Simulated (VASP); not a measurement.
# TlBi in VASP: single point with PBE

Aim: the single point of TlBi with PBE.

All numbers are computed with VASP 6.6.1; they aren't measurements. Logs are shortened: lines on timing, memory, paths and dates and some standing lists are left out, and cuts for length are marked.

## 1. The cell of the first run

The typed cell holds 4 atoms: a = 4.953 Å, b = 4.953 Å, c = 7.985 Å, α = 90.00°, β = 90.00°, γ = 60.00°.

## 2. Single point, PBE

INCAR

```
SYSTEM = TlBi
PREC = Accurate
ENCUT = 500
EDIFF = 1E-6
ISMEAR = -1
SIGMA = 0.0129
LREAL = .FALSE.
LASPH = .TRUE.
NELM = 120
ALGO = Normal
ISIF = 2
LWAVE = .FALSE.
LCHARG = .FALSE.
GGA = PE
NBANDS = 36
GGA_COMPAT = .FALSE.
```

KPOINTS

```
Automatic mesh
0
G
  6 6 4
  0 0 0
```

POSCAR

```
TlBi
1.0
    2.4765290000      4.2894710000      0.0000000000
   -2.4765290000      4.2894710000      0.0000000000
    0.0000000000      0.0000000000      7.9848570000
Bi Tl
2 2
Direct
    0.3333000000      0.3334000000      0.3820000000
    0.6666000000      0.6667000000      0.8820000000
    0.3333000000      0.3334000000      0.0000000000
    0.6666000000      0.6667000000      0.5000000000
```

Potentials or basis: VASP PAW PBE potentials, release 64 (Bi_d, Tl_d).

Command:

```sh
cat potpaw_PBE.64/Bi_d/POTCAR potpaw_PBE.64/Tl_d/POTCAR > POTCAR
mpirun -np 1 vasp_std > vasp.out
```

OUTCAR:

```text
SYSTEM = TlBi
   PREC = Accurate
   ENCUT = 500
   EDIFF = 1E-6
   ISMEAR = -1
   LREAL = .FALSE.
   LASPH = .TRUE.
   NELM = 120
   ISIF = 2
   GGA = PE

 ion  position               nearest neighbor table
   1  0.333  0.333  0.382-   4 3.01   4 3.01   4 3.01   3 3.05
   2  0.667  0.667  0.882-   3 3.01   3 3.01   3 3.01   4 3.05
   3  0.333  0.333  0.000-   2 3.01   2 3.01   2 3.01   1 3.05
   4  0.667  0.667  0.500-   1 3.01   1 3.01   1 3.01   2 3.05

  LATTYP: Found a hexagonal cell.
 ALAT       =     4.9530553548
 C/A-ratio  =     1.6121073616

  Lattice vectors:

 A1 = (   2.4765290000,  -4.2894710000,   0.0000000000)
 A2 = (   2.4765290000,   4.2894710000,   0.0000000000)
 A3 = (   0.0000000000,   0.0000000000,   7.9848570000)

Analysis of symmetry for initial positions (statically):
=====================================================================
 Subroutine PRICEL returns:
 Original cell was already a primitive cell.

 Routine SETGRP: Setting up the symmetry group for a
 hexagonal supercell.

 Subroutine GETGRP returns: Found  4 space group operations
 (whereof  1 operations were pure point group operations)
 out of a pool of 24 trial point group operations.

The static configuration has the point symmetry C_1 .
 The point group associated with its full space group is C_2v.

Analysis of symmetry for dynamics (positions and initial velocities):
=====================================================================
 Subroutine PRICEL returns:
 Original cell was already a primitive cell.

 Routine SETGRP: Setting up the symmetry group for a
 hexagonal supercell.

 Subroutine GETGRP returns: Found  4 space group operations
 (whereof  1 operations were pure point group operations)
 out of a pool of 24 trial point group operations.

The dynamic configuration has the point symmetry C_1 .
 The point group associated with its full space group is C_2v.

 Subroutine INISYM returns: Found  4 space group operations
 (whereof  1 operations are pure point group operations),
 and found     1 'primitive' translations

----------------------------------------------------------------------------------------

                                     Primitive cell

  volume of cell :     169.6463

  direct lattice vectors                    reciprocal lattice vectors
     2.476529000  4.289471000  0.000000000     0.201895475  0.116564490  0.000000000
    -2.476529000  4.289471000  0.000000000    -0.201895475  0.116564490  0.000000000
     0.000000000  0.000000000  7.984857000     0.000000000  0.000000000  0.125237058

  length of vectors
     4.953055355  4.953055355  7.984857000     0.233128856  0.233128856  0.125237058

  position of ions in fractional coordinates (direct lattice)
     0.333300000  0.333400000  0.382000000
     0.666600000  0.666700000  0.882000000
     0.333300000  0.333400000  0.000000000
     0.666600000  0.666700000  0.500000000

  ion indices of the primitive-cell ions
   primitive index   ion index
                 1           1
                 2           2
                 3           3
                 4           4

----------------------------------------------------------------------------------------

 KPOINTS: Automatic mesh

Automatic generation of k-mesh.
 Grid dimensions read from file:
 generate k-points for:    6    6    4

 Generating k-lattice:

  Cartesian coordinates                     Fractional coordinates (reciprocal lattice)
     0.033649246  0.019427415  0.000000000     0.166666667 -0.000000000  0.000000000
    -0.033649246  0.019427415  0.000000000    -0.000000000  0.166666667  0.000000000
     0.000000000  0.000000000  0.031309265     0.000000000  0.000000000  0.250000000

  Length of vectors
     0.038854809  0.038854809  0.031309265

  Shift w.r.t. Gamma in fractional coordinates (k-lattice)
     0.000000000  0.000000000  0.000000000

 Subroutine IBZKPT returns following result:
 ===========================================

 Found     39 irreducible k-points:

 Following reciprocal coordinates:
            Coordinates               Weight
  0.000000  0.000000  0.000000      1.000000
  0.166667  0.000000  0.000000      4.000000
  0.166667  0.166667  0.000000      2.000000
  0.333333 -0.000000  0.000000      4.000000
  0.333333  0.333333  0.000000      2.000000
  0.500000 -0.000000  0.000000      2.000000
[... 16 lines left out ...]
  0.500000  0.166667  0.250000      8.000000
  0.333333  0.500000  0.250000      8.000000
 [... further k-points ...]
   k-points           NKPTS =     39   k-points in BZ     NKDIM =     39   number of bands    NBANDS=     36
   number of dos      NEDOS =    301   number of ions     NIONS =      4
   total plane-waves  NPLWV =  77760
   dimension x,y,z NGX =    36 NGY =   36 NGZ =   60
   dimension x,y,z NGXF=    72 NGYF=   72 NGZF=  120
   ions per type =               2   2
   NGX,Y,Z   is equivalent  to a cutoff of  12.08, 12.08, 12.49 a.u.
   NGXF,Y,Z  is equivalent  to a cutoff of  24.17, 24.17, 24.98 a.u.
 SYSTEM =  TlBi
   PREC   = accura    normal or accurate (medium, high low for compatibility)
   ISTART =      0    job   : 0-new  1-cont  2-samecut
   ICHARG =      2    charge: 1-file 2-atom 10-const
   ISPIN  =      1    spin polarized calculation?
   LNONCOLLINEAR =      F non collinear calculations
   LSORBIT =      F    spin-orbit coupling
   LASPH  =      T    aspherical Exc in radial PAW
   ENCUT  =  500.0 eV  36.75 Ry    6.06 a.u.   9.03  9.03 14.56*2*pi/ulx,y,z
   NELM   =    120;   NELMIN=  2; NELMDL= -5     # of ELM steps
   EDIFF  = 0.1E-05   stopping-criterion for ELM
   LREAL  =      F    real-space projection
   EDIFFG = 0.1E-04   stopping-criterion for IOM
   NSW    =      0    number of steps for IOM
   IBRION =     -1    ionic relax: 0-MD 1-quasi-New 2-CG
   NFREE  =      0    steps in history (QN), initial steepest desc. (CG)
   ISIF   =      2    stress and relaxation
   ISYM   =      2    0-nonsym 1-usesym 2-fastsym
   POTIM  = 0.5000    time-step for ionic-motion
   TEBEG  =    0.0;   TEEND  =   0.0 temperature during run
   PSTRESS=    0.0 pullay stress
   NELECT =      56.0000    total number of electrons
   NUPDOWN=      -1.0000    fix difference up-down
   EMIN   =  10.00;   EMAX   =-10.00  energy-range for DOS
   EFERMI =   0.00;   METHOD = LEGACY
   ISMEAR =    -1;   SIGMA  =   0.01  broadening in eV -4-tet -1-fermi 0-gaus
   EFERMI_NEDOS =   21; number of points for ismear=-14 and -15
   IALGO  =     38    algorithm
   IMIX   =      4    mixing-type and parameters
     AMIX     =   0.40;   BMIX     =  1.00
     AMIX_MAG =   1.60;   BMIX_MAG =  1.00
  volume/ion in A,a.u.               =      42.41       286.21
  Fermi-wavevector in a.u.,A,eV,Ry     =   1.131417  2.138068 17.416882  1.280105
  Thomas-Fermi vector in A             =   2.268116
   LORBIT       =      0    0 simple, 1 ext, 2 COOP (PROOUT), +10 PAW based schemes
   GGA     = PE    functional components
   LHFCALC =     F    Hartree Fock is set to
   AEXX    =    0.0000 exact exchange contribution
   IVDW    =     0    specifies the selected vdW correction
   LEPSILON=     F    determine dielectric tensor
   LRPA    =     F    only Hartree local field effects (RPA)
 non-spin polarized calculation
  energy-cutoff  :      500.00
  volume of cell :      169.65
 maximum number of plane-waves:      4353
   NGX = 19   NGY = 19   NGZ = 29

 number of electron      56.0000030 magnetization

 Free energy of the ion-electron system (eV)
  ---------------------------------------------------
  ext. energy  EPLUGINS =         0.00000000
  ---------------------------------------------------
  free energy    TOTEN  =       -11.34468503 eV

  energy without entropy =      -11.34422724  energy(sigma->0) =      -11.34445614

 E-fermi :   3.6932     XC(G=0):  -8.1833

 val. band max:        3.6263563628   @ k =   0.1667   0.0000   0.0000
 cond. band min:       3.7062853782   @ k =   0.0000   0.0000   0.2500
 fundamental gap:      0.0799290154
 Fermi energy:         3.6931723811

 k-point     1 :       0.0000    0.0000    0.0000
  band No.  band energies     occupation
      1     -18.7668      2.00000
      2     -18.7667      2.00000
      3     -18.7666      2.00000
      4     -18.7665      2.00000
      5     -18.7569      2.00000
      6     -18.7559      2.00000
[... 28 lines left out ...]
     35       8.0006      0.00000
     36       8.2622      0.00000

 k-point     2 :       0.1667    0.0000    0.0000
  band No.  band energies     occupation
      1     -18.7673      2.00000
      2     -18.7670      2.00000
      3     -18.7663      2.00000
      4     -18.7661      2.00000
      5     -18.7563      2.00000
      6     -18.7556      2.00000
[... 28 lines left out ...]
     35       8.6847      0.00000
     36       9.3371      0.00000

 k-point     3 :       0.1667    0.1667    0.0000
  band No.  band energies     occupation
      1     -18.7673      2.00000
      2     -18.7671      2.00000
      3     -18.7663      2.00000
      4     -18.7660      2.00000
      5     -18.7563      2.00000
      6     -18.7556      2.00000
[... 28 lines left out ...]
     35       8.6838      0.00000
     36       9.3422      0.00000

 k-point     4 :       0.3333   -0.0000    0.0000
  band No.  band energies     occupation
      1     -18.7685      2.00000
      2     -18.7680      2.00000
      3     -18.7654      2.00000
      4     -18.7651      2.00000
      5     -18.7553      2.00000
      6     -18.7549      2.00000
[... 28 lines left out ...]
     35       9.1811      0.00000
     36       9.6814      0.00000

 k-point     5 :       0.3333    0.3333    0.0000
  band No.  band energies     occupation
      1     -18.7685      2.00000
      2     -18.7680      2.00000
      3     -18.7654      2.00000
      4     -18.7651      2.00000
      5     -18.7553      2.00000
      6     -18.7549      2.00000
[... 655 lines left out ...]
 k-point    22 :      -0.1667    0.1667    0.2500
  band No.  band energies     occupation
      1     -18.7678      2.00000
      2     -18.7677      2.00000
      3     -18.7659      2.00000
      4     -18.7657      2.00000
      5     -18.7555      2.00000
      6     -18.7552      2.00000
[... 28 lines left out ...]
     35       8.9263      0.00000
     36       9.5627      0.00000

 k-point    23 :       0.5000    0.1667    0.2500
  band No.  band energies     occupation
      1     -18.7683      2.00000
      2     -18.7680      2.00000
      3     -18.7656      2.00000
      4     -18.7654      2.00000
      5     -18.7548      2.00000
      6     -18.7547      2.00000
[... 28 lines left out ...]
     35       9.4527      0.00000
     36       9.9419      0.00000

 k-point    24 :       0.3333    0.5000    0.2500
  band No.  band energies     occupation
      1     -18.7683      2.00000
      2     -18.7680      2.00000
      3     -18.7656      2.00000
      4     -18.7654      2.00000
      5     -18.7548      2.00000
      6     -18.7547      2.00000
[... 28 lines left out ...]
     35       9.4522      0.00000
     36       9.9420      0.00000

 [... further k-points ...]
[... 5 lines left out ...]
  --------------------------------------------------------------------------------------
  -------------------------------------------------------------------------------------
  Total        0.4322513      0.4384538      0.3828586      0.0000000      0.0000000      0.0000000
  in kB        4.0822777      4.1408559      3.6158026      0.0000000      0.0000000      0.0000000
  external PRESSURE =       3.9463121 kB  Pullay stress =       0.0000000 kB

 VOLUME and BASIS-vectors are now :
 -----------------------------------------------------------------------------
  energy-cutoff  :      500.00
  volume of cell :      169.65
      direct lattice vectors                 reciprocal lattice vectors
     2.476529000  4.289471000  0.000000000     0.201895475  0.116564490  0.000000000
    -2.476529000  4.289471000  0.000000000    -0.201895475  0.116564490  0.000000000
     0.000000000  0.000000000  7.984857000     0.000000000  0.000000000  0.125237058

 POSITION                                       TOTAL-FORCE (eV/Angst)
 -----------------------------------------------------------------------------------
     -0.00025      2.85979      3.05022         0.000000     -0.001105     -0.082427
     -0.00025      5.71915      7.04264         0.000000      0.001105     -0.082427
     -0.00025      2.85979      0.00000         0.000000     -0.000965      0.082427
     -0.00025      5.71915      3.99243         0.000000      0.000965      0.082427
 -----------------------------------------------------------------------------------
    total drift:                               -0.000000     -0.000000      0.002032

  FREE ENERGIE OF THE ION-ELECTRON SYSTEM (eV)
  ---------------------------------------------------
  free  energy   TOTEN  =       -11.3446850343 eV

  energy  without entropy=      -11.3442272373  energy(sigma->0) =      -11.34445614
```

It took 7.3 min on 1 thread of AMD EPYC 7R13, shared host; peak memory 0.34 GiB.

Results:

| Item | Value |
| --- | --- |
| Free energy | -11.3447 eV |
| Pressure | 0.4 GPa |
| Largest force | 0.082 eV/Å |
| Band gap on the k mesh | zero (band 28 reaches 3.89 eV, above the bottom of band 29 at 3.48 eV) |

Forces on the atoms (eV/Å):
```
Bi   0.000 -0.001 -0.082
Bi   0.000  0.001 -0.082
Tl   0.000 -0.001  0.082
Tl   0.000  0.001  0.082
```

Caveat: spin-orbit coupling is left out, which moves the levels of the heavy elements.
